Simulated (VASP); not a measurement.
These are r2SCAN meta-GGA, VASP's PBE PAW potentials (set 64) (plane waves; VASP) values and carry that method's errors.

The input files of a VASP run:

KPOINTS:
```
Automatic mesh
0
Gamma
5 5 5
0 0 0
```

POSCAR:
```
Ca2Si
1
    0.0000000000     3.5836486100     3.5836486100
    3.5836486100    -0.0000000000     3.5836486100
    3.5836486100     3.5836486100     0.0000000000
Ca Si
2 1
Direct
  0.7500000000   0.7500000000   0.7500000000
  0.2500000000   0.2500000000   0.2500000000
  0.0000000000   0.0000000000   0.0000000000
```

INCAR:
```
SYSTEM = Ca2Si
PREC = Accurate; ENCUT = 400; LREAL = .FALSE.
LASPH = .TRUE.
EDIFF = 1E-6; NELM = 100; ALGO = Normal
LMIXTAU = .TRUE.
ISMEAR = 0; SIGMA = 0.05
METAGGA = R2SCAN
IBRION = 2; NSW = 60; ISIF = 3
EDIFFG = -0.02
LWAVE = .FALSE.; LCHARG = .FALSE.
```

POTCAR, in this order: Ca_sv Si (PBE.64 set). Program: vasp_std.

The resulting files:

**OUTCAR**
```
 ion  position               nearest neighbor table
   1  0.750  0.750  0.750-   3 3.10   3 3.10   3 3.10   3 3.10
   2  0.250  0.250  0.250-   3 3.10   3 3.10   3 3.10   3 3.10
   3  0.000  0.000  0.000-   1 3.10   1 3.10   1 3.10   2 3.10   2 3.10   2 3.10   2 3.10   1 3.10
  LATTYP: Found a face centered cubic cell.
 ALAT       =     7.1672972200
 Subroutine PRICEL returns:
 Original cell was already a primitive cell.
 Subroutine GETGRP returns: Found 48 space group operations
The static configuration has the point symmetry O_h .
The dynamic configuration has the point symmetry O_h .
 Subroutine INISYM returns: Found 48 space group operations
 Subroutine IBZKPT returns following result:
 Found     10 irreducible k-points:

 Following reciprocal coordinates:
            Coordinates               Weight
  0.000000  0.000000  0.000000      1.000000
  0.200000  0.000000  0.000000      8.000000
  0.400000  0.000000  0.000000      8.000000
  0.200000  0.200000  0.000000      6.000000
  0.400000  0.200000  0.000000     24.000000
 -0.400000  0.200000  0.000000     24.000000
 -0.200000  0.200000  0.000000     12.000000
  0.400000  0.400000  0.000000      6.000000
 -0.400000  0.400000  0.000000     12.000000
 -0.400000  0.400000  0.200000     24.000000
   k-points           NKPTS =     10   k-points in BZ     NKDIM =     10   number of bands    NBANDS=     16
   number of dos      NEDOS =    301   number of ions     NIONS =      3
   total plane-waves  NPLWV =  46656
   dimension x,y,z NGX =    36 NGY =   36 NGZ =   36
   dimension x,y,z NGXF=    72 NGYF=   72 NGZF=   72
   ions per type =               2   1
   PREC   = accura    normal or accurate (medium, high low for compatibility)
   ISTART =      0    job   : 0-new  1-cont  2-samecut
   ICHARG =      2    charge: 1-file 2-atom 10-const
   ISPIN  =      1    spin polarized calculation?
   LNONCOLLINEAR =      F non collinear calculations
   LSORBIT =      F    spin-orbit coupling
   INIWAV =      1    electr: 0-lowe 1-rand  2-diag
...
```

File OSZICAR:
```
       N       E                     dE             d eps       ncg     rms          rms(c)
DAV:   1     0.158697359701E+03    0.15870E+03   -0.11069E+04   320   0.115E+03
DAV:   2    -0.176053281729E+02   -0.17630E+03   -0.17453E+03   352   0.352E+02
DAV:   3    -0.290179750499E+02   -0.11413E+02   -0.11218E+02   632   0.632E+01
DAV:   4    -0.294581946277E+02   -0.44022E+00   -0.44018E+00   432   0.140E+01
DAV:   5    -0.294847665931E+02   -0.26572E-01   -0.26572E-01   552   0.222E+00    0.475E+00
DAV:   6    -0.252892187153E+02    0.41955E+01   -0.51870E+00   528   0.189E+01    0.441E+00
DAV:   7    -0.247548865707E+02    0.53433E+00   -0.27461E+00   488   0.110E+01    0.102E+00
DAV:   8    -0.262477891100E+02   -0.14929E+01   -0.13971E+00   432   0.860E+00    0.107E+00
DAV:   9    -0.251178866514E+02    0.11299E+01   -0.31691E-01   336   0.464E+00    0.897E-01
DAV:  10    -0.244155887946E+02    0.70230E+00   -0.52759E-01   344   0.659E+00    0.205E-01
DAV:  11    -0.244198839985E+02   -0.42952E-02   -0.68123E-02   376   0.258E+00    0.135E-01
DAV:  12    -0.244462864488E+02   -0.26402E-01   -0.56927E-02   376   0.149E+00    0.893E-02
DAV:  13    -0.243743061981E+02    0.71980E-01   -0.62751E-02   352   0.226E+00    0.182E-01
DAV:  14    -0.243031695855E+02    0.71137E-01   -0.19547E-02   392   0.129E+00    0.161E-01
DAV:  15    -0.244462376780E+02   -0.14307E+00   -0.92157E-02   320   0.257E+00    0.161E-01
DAV:  16    -0.244456180496E+02    0.61963E-03   -0.13568E-02   352   0.892E-01    0.603E-02
DAV:  17    -0.244476858523E+02   -0.20678E-02   -0.32436E-03   384   0.467E-01    0.334E-02
DAV:  18    -0.244474240103E+02    0.26184E-03   -0.40044E-04   424   0.136E-01    0.276E-02
DAV:  19    -0.244475158509E+02   -0.91841E-04   -0.35124E-05   504   0.485E-02    0.196E-02
DAV:  20    -0.244477203920E+02   -0.20454E-03   -0.19949E-04   352   0.982E-02    0.596E-03
DAV:  21    -0.244477258790E+02   -0.54870E-05   -0.36882E-05   408   0.413E-02    0.574E-03
DAV:  22    -0.244477301784E+02   -0.42994E-05   -0.35541E-06   376   0.129E-02    0.484E-03
DAV:  23    -0.244477283305E+02    0.18479E-05   -0.22218E-06   304   0.112E-02    0.295E-03
DAV:  24    -0.244477280826E+02    0.24782E-06   -0.10003E-06   304   0.107E-02
   1 F= -.24447728E+02 E0= -.24447728E+02  d E =-.244477E+02
```

File OUTCAR:
```
------------------------ aborting loop because EDIFF is reached ----------------------------------------
  FORCE on cell =-STRESS in cart. coord.  units (eV):
  Direction    XX          YY          ZZ          XY          YZ          ZX
  --------------------------------------------------------------------------------------
  Total        0.0068768      0.0068768      0.0068768     -0.0000000      0.0000000      0.0000000
  in kB        0.1196990      0.1196990      0.1196990     -0.0000000      0.0000000      0.0000000
  external PRESSURE =       0.1196990 kB  Pullay stress =       0.0000000 kB
  volume of cell :       92.05
      direct lattice vectors                 reciprocal lattice vectors
     0.000000000  3.583648610  3.583648610    -0.139522608  0.139522608  0.139522608
     3.583648610  0.000000000  3.583648610     0.139522608 -0.139522608  0.139522608
     3.583648610  3.583648610  0.000000000     0.139522608  0.139522608 -0.139522608
 POSITION                                       TOTAL-FORCE (eV/Angst)
 -----------------------------------------------------------------------------------
      5.37547      5.37547      5.37547         0.000000      0.000000      0.000000
      1.79182      1.79182      1.79182        -0.000000     -0.000000     -0.000000
      0.00000      0.00000      0.00000         0.000000      0.000000      0.000000
 -----------------------------------------------------------------------------------
    total drift:                                0.000000      0.000000      0.000000
  FREE ENERGIE OF THE ION-ELECTRON SYSTEM (eV)
  ---------------------------------------------------
  free  energy   TOTEN  =       -24.4477280826 eV

  energy  without entropy=      -24.4477280826  energy(sigma->0) =      -24.44772808

 reached required accuracy - stopping structural energy minimisation
```
(Selected blocks of OUTCAR.)

### OUTCAR
```
 val. band max:        2.1998641896   @ k =  -0.4000   0.4000   0.0000

 cond. band min:       3.1997433074   @ k =   0.4000   0.4000   0.0000


 Fermi energy:         2.4208125006

 k-point     1 :       0.0000    0.0000    0.0000
  band No.  band energies     occupation
      1     -40.0637      2.00000
      2     -40.0208      2.00000
      3     -20.2498      2.00000
      4     -20.2498      2.00000
      5     -20.2498      2.00000
      6     -20.1151      2.00000
      7     -20.1151      2.00000
      8     -20.1150      2.00000
      9      -4.5857      2.00000
     10       1.8393      2.00000
     11       1.8393      2.00000
     12       1.8393      2.00000
     13       4.4444      0.00000
     14       4.4489      0.00000
     15       4.4489      0.00000
     16       7.4980      0.00000

 k-point     2 :       0.2000    0.0000    0.0000
  band No.  band energies     occupation
      1     -40.0594      2.00000
      2     -40.0248      2.00000
      3     -20.2408      2.00000
      4     -20.2378      2.00000
      5     -20.2378      2.00000
      6     -20.1326      2.00000
      7     -20.1288      2.00000
      8     -20.1288      2.00000
      9      -4.3692      2.00000
     10       1.1664      2.00000
     11       1.9462      2.00000
     12       1.9462      2.00000
     13       4.5624      0.00000
     14       4.5624      0.00000
     15       5.4708      0.00000
     16       6.7044      0.00000

 k-point     3 :       0.4000    0.0000    0.0000
  band No.  band energies     occupation
      1     -40.0486      2.00000
      2     -40.0353      2.00000
      3     -20.2143      2.00000
      4     -20.2056      2.00000
      5     -20.2055      2.00000
      6     -20.1728      2.00000
      7     -20.1638      2.00000
      8     -20.1638      2.00000
      9      -3.9642      2.00000
     10       0.4289      2.00000
     11       2.1243      2.00000
     12       2.1243      2.00000
     13       4.8930      0.00000
...
```

The structure comes from a computed database's Ca2Si entry (Fm-3m); how it stands against other phases isn't given here. It was relaxed first. The start is the result of an earlier pass. The band edges in OUTCAR are only the extremes over the 5×5×5 mesh, which misses the zone-boundary point X. The lowest conduction state found lies next to X, so the gap between these edges is likely too wide; a band path or a mesh that holds X is needed for the gap.
